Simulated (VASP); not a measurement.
These are PBEsol GGA, VASP's PBE PAW potentials (set 64) (plane waves; VASP) values and carry that method's errors.

VASP input:

File POSCAR:
```
Nb4C2N2
1
    0.0000000000     2.2033081036     2.2033081036
    2.2033081036     0.0000000000     2.2033081036
    8.8443501507     8.8443501507    -0.0311177362
Nb N C
4 2 2
Direct
  0.0001453000   0.0001453000   0.9998910250
  0.0000000000   1.0000000000   0.2500000000
  0.9998547000   0.9998547000   0.5001089750
  0.0000000000   1.0000000000   0.7500000000
  0.4969162837   0.4969162837   0.1273127873
  0.5030837163   0.5030837163   0.3726872127
  0.5027735378   0.5027735378   0.6229198466
  0.4972264622   0.4972264622   0.8770801534
```

KPOINTS:
```
k-points along high-symmetry lines
12
Line-mode
Reciprocal
  0.000000   0.000000   0.000000 ! GAMMA
  0.000000   0.000000  -0.500000 ! T

  0.000000   0.000000  -0.500000 ! T
 -0.328125   0.328125  -0.500000 ! H_2

 -0.343750   0.328125  -0.187500 ! H_0
  0.000000   0.500000   0.500000 ! L

  0.000000   0.500000   0.500000 ! L
  0.000000   0.000000   0.000000 ! GAMMA

  0.000000   0.000000   0.000000 ! GAMMA
 -0.335937   0.335938   0.000000 ! S_0

 -0.335937   0.328125  -0.343750 ! S_2
 -0.500000   0.000000  -1.000000 ! F

 -0.500000   0.000000  -1.000000 ! F
  0.000000   0.000000   0.000000 ! GAMMA
```

### INCAR
```
SYSTEM=Nb4C2N2
PREC=Accurate; ENCUT=520; LREAL=F
LASPH=T; ICHARG=11
EDIFF=1E-7; NELM=100; ALGO=Normal
LMAXMIX=4
ISMEAR=0; SIGMA=0.05
GGA=PS
LWAVE=F; LCHARG=F; LORBIT=11
```

POTCAR, in this order: Nb_sv N C (PBE.64 set). Program: vasp_std. Read from the step before: CHGCAR.

The run wrote:

File OSZICAR:
```
       N       E                     dE             d eps       ncg     rms          rms(c)
DAV:   1     0.913115517430E+03    0.91312E+03   -0.39063E+04  7064   0.177E+03
DAV:   2     0.264196352755E+01   -0.91047E+03   -0.89323E+03  8018   0.716E+02
DAV:   3    -0.788611488906E+02   -0.81503E+02   -0.79790E+02 12424   0.159E+02
DAV:   4    -0.843227440224E+02   -0.54616E+01   -0.53421E+01 11608   0.364E+01
DAV:   5    -0.847635230545E+02   -0.44078E+00   -0.43213E+00 11760   0.941E+00
DAV:   6    -0.848067131823E+02   -0.43190E-01   -0.42260E-01 11600   0.206E+00
DAV:   7    -0.848133046961E+02   -0.65915E-02   -0.65205E-02 11792   0.572E-01
DAV:   8    -0.848146238853E+02   -0.13192E-02   -0.13071E-02 11976   0.155E-01
DAV:   9    -0.848149444468E+02   -0.32056E-03   -0.31818E-03 10608   0.565E-02
DAV:  10    -0.848150278850E+02   -0.83438E-04   -0.82711E-04  7832   0.208E-02
DAV:  11    -0.848150508325E+02   -0.22948E-04   -0.22763E-04  6768   0.949E-03
DAV:  12    -0.848150570593E+02   -0.62268E-05   -0.61663E-05  6488   0.421E-03
DAV:  13    -0.848150586725E+02   -0.16132E-05   -0.15987E-05  6200   0.218E-03
DAV:  14    -0.848150593430E+02   -0.67053E-06   -0.66384E-06  6088   0.120E-03
DAV:  15    -0.848150594790E+02   -0.13605E-06   -0.13662E-06  6024   0.804E-04
DAV:  16    -0.848150595246E+02   -0.45559E-07   -0.44123E-07  6048   0.510E-04
   1 F= -.84815060E+02 E0= -.84812913E+02  d E =-.429343E-02
```

File OUTCAR:
```
 val. band max:       13.0532777879   @ k =  -0.1193   0.1193  -0.5000

 cond. band min:      13.0625318637   @ k =   0.0000   0.1818   0.1818



 k-point     1 :       0.0000    0.0000    0.0000
  band No.  band energies     occupation
      1     -42.8279      2.00000
      2     -42.5754      2.00000
      3     -42.5732      2.00000
      4     -42.2692      2.00000
      5     -19.3968      2.00000
      6     -18.8523      2.00000
      7     -18.8166      2.00000
      8     -18.6316      2.00000
      9     -18.6316      2.00000
     10     -18.3770      2.00000
     11     -18.3770      2.00000
     12     -18.3762      2.00000
     13     -18.3762      2.00000
     14     -18.2608      2.00000
     15     -18.0682      2.00000
     16     -18.0682      2.00000
     17      -3.6116      2.00000
     18      -2.3184      2.00000
     19       0.4954      2.00000
     20       2.3304      2.00000
     21       4.7803      2.00000
     22       6.8115      2.00000
     23       6.8115      2.00000
     24       7.4924      2.00000
     25       7.5938      2.00000
     26       8.2664      2.00000
     27       8.2664      2.00000
     28       8.8715      2.00000
     29       8.8715      2.00000
     30      11.2729      2.00000
     31      11.5845      2.00000
     32      11.6013      2.00000
     33      11.6013      2.00000
     34      11.6367      2.00000
     35      11.6367      2.00000
     36      13.1812      0.00045
     37      13.1812      0.00045
     38      13.2613      0.00000
     39      13.2615      0.00000
     40      13.4348      0.00000
     41      13.4559      0.00000
     42      13.5131      0.00000

 k-point     2 :       0.0000    0.0000   -0.0455
  band No.  band energies     occupation
      1     -42.8279      2.00000
      2     -42.5758      2.00000
      3     -42.5728      2.00000
      4     -42.2692      2.00000
      5     -19.3961      2.00000
      6     -18.8696      2.00000
      7     -18.7989      2.00000
...
```

The density is held fixed in this step, so its total energy and stress have no physical meaning. The crystal is a metal in this calculation: bands cross the Fermi level, and the "val. band max" and "cond. band min" in OUTCAR are only the nearest sampled levels below and above it, not the edges of a gap.

The structure was generated: Nb4C2N2 was put into an ordered model structure (R-3m), which need not be its known phase. It was relaxed first.
